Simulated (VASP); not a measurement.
Data:

```yaml
crystal:
  lattice:
    - [4.08954, 0.00000, 0.00000]
    - [0.00000, 4.08954, 0.00000]
    - [0.00000, 0.00000, 4.08954]
  atoms:
    - { symbol: Sc, position: [0.00000, 0.00000, 0.00000] }
    - { symbol: Al, position: [0.00000, 0.50000, 0.50000] }
    - { symbol: Al, position: [0.50000, 0.00000, 0.50000] }
    - { symbol: Al, position: [0.50000, 0.50000, 0.00000] }
```

Calculation: optB86b-vdW, VASP's PBE PAW potentials (set 64) (plane waves; VASP 6.6.1). Settings: 520 eV cut-off, 9×9×9 Γ-centred mesh, tetrahedra with Blöchl corrections, potentials Sc_sv Al.

The cores are frozen, which limits the accuracy of field gradients.

Task: Give the principal components of the electric field gradient (V/Å²) and the asymmetry η at each nucleus.

Result: 
```json
[
 {"atom": "Sc1", "Vxx": "0.0", "Vyy": "0.0", "Vzz": "0.0", "η": "-"},
 {"atom": "Al2", "Vxx": "-10.1", "Vyy": "-10.1", "Vzz": "20.3", "η": "0.00"},
 {"atom": "Al3", "Vxx": "-10.1", "Vyy": "-10.1", "Vzz": "20.3", "η": "0.00"},
 {"atom": "Al4", "Vxx": "-10.1", "Vyy": "-10.1", "Vzz": "20.3", "η": "0.00"}
]
```

The compound is Al3Sc in the L1_2 structure. It was relaxed first.
